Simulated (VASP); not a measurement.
Method: revTPSS meta-GGA, VASP's PBE PAW potentials (set 64) (plane waves; VASP).

The input files of a VASP run:

File KPOINTS:
```
Automatic mesh
0
Gamma
10 10 10
0 0 0
```

**POSCAR**
```
HgTe
1
    0.0000000000     3.2900975573     3.2900975573
    3.2900975573     0.0000000000     3.2900975573
    3.2900975573     3.2900975573     0.0000000000
Hg Te
1 1
Direct
  0.0000000000   0.0000000000   0.0000000000
  0.2500000000   0.2500000000   0.2500000000
```

INCAR:
```
SYSTEM = HgTe
PREC = Accurate; ENCUT = 520; LREAL = .FALSE.
LASPH = .TRUE.
EDIFF = 1E-7; NELM = 100; ALGO = Normal
LMAXMIX = 6; LMIXTAU = .TRUE.
ISMEAR = 1; SIGMA = 0.1
METAGGA = RTPSS
ISIF = 2
LWAVE = .FALSE.; LCHARG = .FALSE.
```

POTCAR, in this order: Hg Te (PBE.64 set). Program: vasp_std.

What VASP printed:

OUTCAR:
```
 ion  position               nearest neighbor table
   1  0.000  0.000  0.000-   2 2.85   2 2.85   2 2.85   2 2.85
   2  0.250  0.250  0.250-   1 2.85   1 2.85   1 2.85   1 2.85
  LATTYP: Found a face centered cubic cell.
 ALAT       =     6.5801951146
 Subroutine PRICEL returns:
 Original cell was already a primitive cell.
 Subroutine GETGRP returns: Found 24 space group operations
The static configuration has the point symmetry T_d .
The dynamic configuration has the point symmetry T_d .
 Subroutine INISYM returns: Found 24 space group operations
 Subroutine IBZKPT returns following result:
 Found     47 irreducible k-points:

 Following reciprocal coordinates:
            Coordinates               Weight
  0.000000  0.000000  0.000000      1.000000
  0.100000  0.000000  0.000000      8.000000
  0.200000  0.000000  0.000000      8.000000
  0.300000  0.000000  0.000000      8.000000
  0.400000  0.000000  0.000000      8.000000
  0.500000  0.000000  0.000000      4.000000
  0.100000  0.100000  0.000000      6.000000
  0.200000  0.100000  0.000000     24.000000
  0.300000  0.100000  0.000000     24.000000
  0.400000  0.100000  0.000000     24.000000
  0.500000  0.100000  0.000000     24.000000
 -0.400000  0.100000  0.000000     24.000000
 -0.300000  0.100000  0.000000     24.000000
 -0.200000  0.100000  0.000000     24.000000
 -0.100000  0.100000  0.000000     12.000000
  0.200000  0.200000  0.000000      6.000000
  0.300000  0.200000  0.000000     24.000000
  0.400000  0.200000  0.000000     24.000000
  0.500000  0.200000  0.000000     24.000000
 -0.400000  0.200000  0.000000     24.000000
 -0.300000  0.200000  0.000000     24.000000
 -0.200000  0.200000  0.000000     12.000000
  0.300000  0.300000  0.000000      6.000000
  0.400000  0.300000  0.000000     24.000000
...
```

**OSZICAR**
```
       N       E                     dE             d eps       ncg     rms          rms(c)
DAV:   1     0.170249270176E+03    0.17025E+03   -0.82072E+03  1222   0.121E+03
DAV:   2     0.646564631482E+02   -0.10559E+03   -0.10007E+03  1312   0.267E+02
DAV:   3     0.603300286853E+02   -0.43264E+01   -0.43069E+01  1507   0.551E+01
DAV:   4     0.602890847521E+02   -0.40944E-01   -0.40935E-01  1643   0.502E+00
DAV:   5     0.602889030194E+02   -0.18173E-03   -0.18173E-03  1507   0.299E-01    0.866E+00
DAV:   6     0.587271324419E+02   -0.15618E+01   -0.71577E+00  1227   0.396E+01    0.554E+00
DAV:   7     0.582868114189E+02   -0.44032E+00   -0.53513E-01  1227   0.755E+00    0.329E+00
DAV:   8     0.588501478195E+02    0.56334E+00   -0.13736E+00  1222   0.146E+01    0.166E+00
DAV:   9     0.583387800322E+02   -0.51137E+00   -0.31442E+01  1222   0.142E+03    0.977E-01
DAV:  10     0.583168699293E+02   -0.21910E-01   -0.21059E-01  1222   0.586E+00    0.417E-01
DAV:  11     0.582992149788E+02   -0.17655E-01   -0.25854E-02  1342   0.166E+00    0.361E-01
DAV:  12     0.583185735669E+02    0.19359E-01   -0.57135E-03  1252   0.733E-01    0.235E-01
DAV:  13     0.582983842152E+02   -0.20189E-01   -0.74558E-03  1222   0.838E-01    0.167E-01
DAV:  14     0.582981702117E+02   -0.21400E-03   -0.12140E-04  1412   0.933E-02    0.122E-01
DAV:  15     0.582985023914E+02    0.33218E-03   -0.87039E-05  1222   0.938E-02    0.831E-02
DAV:  16     0.582980449344E+02   -0.45746E-03   -0.13733E-04  1272   0.123E-01    0.200E-02
DAV:  17     0.582980391119E+02   -0.58225E-05   -0.89675E-06  1447   0.289E-02    0.624E-03
DAV:  18     0.582980364314E+02   -0.26805E-05   -0.35247E-06  1332   0.147E-02    0.623E-03
DAV:  19     0.582980223389E+02   -0.14092E-04   -0.15121E-05  1282   0.269E-02    0.555E-03
DAV:  20     0.582980217650E+02   -0.57389E-06   -0.64855E-07  1497   0.964E-03    0.190E-03
DAV:  21     0.582980208662E+02   -0.89885E-06   -0.17608E-07  1201   0.530E-03    0.237E-03
DAV:  22     0.582980207651E+02   -0.10113E-06   -0.13842E-07  1112   0.303E-03    0.503E-04
DAV:  23     0.582980207299E+02   -0.35150E-07   -0.11210E-08   721   0.142E-03
   1 F= 0.58298021E+02 E0= 0.58297949E+02  d E =0.214260E-03
```

OUTCAR:
```
------------------------ aborting loop because EDIFF is reached ----------------------------------------
  FORCE on cell =-STRESS in cart. coord.  units (eV):
  Direction    XX          YY          ZZ          XY          YZ          ZX
  --------------------------------------------------------------------------------------
  Total       -0.0098905     -0.0098905     -0.0098905     -0.0000000     -0.0000000     -0.0000000
  in kB       -0.2224708     -0.2224708     -0.2224708     -0.0000000     -0.0000000     -0.0000000
  external PRESSURE =      -0.2224708 kB  Pullay stress =       0.0000000 kB
  volume of cell :       71.23
      direct lattice vectors                 reciprocal lattice vectors
     0.000000000  3.290097557  3.290097557    -0.151971178  0.151971178  0.151971178
     3.290097557  0.000000000  3.290097557     0.151971178 -0.151971178  0.151971178
     3.290097557  3.290097557  0.000000000     0.151971178  0.151971178 -0.151971178
 POSITION                                       TOTAL-FORCE (eV/Angst)
 -----------------------------------------------------------------------------------
      0.00000      0.00000      0.00000         0.000000      0.000000      0.000000
      1.64505      1.64505      1.64505        -0.000000     -0.000000     -0.000000
 -----------------------------------------------------------------------------------
    total drift:                               -0.000000     -0.000000     -0.000000
  FREE ENERGIE OF THE ION-ELECTRON SYSTEM (eV)
  ---------------------------------------------------
  free  energy   TOTEN  =        58.2980207299 eV

  energy  without entropy=       58.2978064698  energy(sigma->0) =       58.29794931
```
(Selected blocks of OUTCAR.)

### OUTCAR
```
 val. band max:        2.3537181053   @ k =   0.1000   0.0000   0.0000

 cond. band min:       2.4569309792   @ k =   0.0000   0.0000   0.0000


 Fermi energy:         2.4483736241

 k-point     1 :       0.0000    0.0000    0.0000
  band No.  band energies     occupation
      1      -9.2362      2.00000
      2      -4.6524      2.00000
      3      -4.6524      2.00000
      4      -4.6524      2.00000
      5      -4.1930      2.00000
      6      -4.1930      2.00000
      7       1.7783      2.00000
      8       2.4569      0.85575
      9       2.4569      0.85575
     10       2.4569      0.85575
     11       6.8994      0.00000
     12       6.8994      0.00000
     13       6.8994      0.00000

 k-point     2 :       0.1000    0.0000    0.0000
  band No.  band energies     occupation
      1      -9.1901      2.00000
      2      -4.6397      2.00000
      3      -4.6397      2.00000
      4      -4.6339      2.00000
      5      -4.1942      2.00000
      6      -4.1942      2.00000
      7       0.9671      2.00000
      8       2.3537      2.03731
      9       2.3537      2.03731
     10       3.0115     -0.00000
     11       6.7903      0.00000
     12       7.0435      0.00000
     13       7.0435      0.00000

 k-point     3 :       0.2000    0.0000    0.0000
  band No.  band energies     occupation
      1      -9.0656      2.00000
      2      -4.6081      2.00000
      3      -4.6081      2.00000
      4      -4.5625      2.00000
      5      -4.1948      2.00000
      6      -4.1948      2.00000
      7      -0.1879      2.00000
      8       2.1071      2.00002
      9       2.1071      2.00002
     10       3.3716     -0.00000
     11       7.0768      0.00000
     12       7.3536      0.00000
     13       7.3536      0.00000

 k-point     4 :       0.3000    0.0000    0.0000
  band No.  band energies     occupation
      1      -8.9037      2.00000
      2      -4.5733      2.00000
      3      -4.5733      2.00000
...
```

Unless said otherwise, spin-orbit coupling is left out, though it shifts the bands of the heavy elements here.

The compound is HgTe in the zinc blende structure. It was relaxed first, which changed the volume by +6 %.
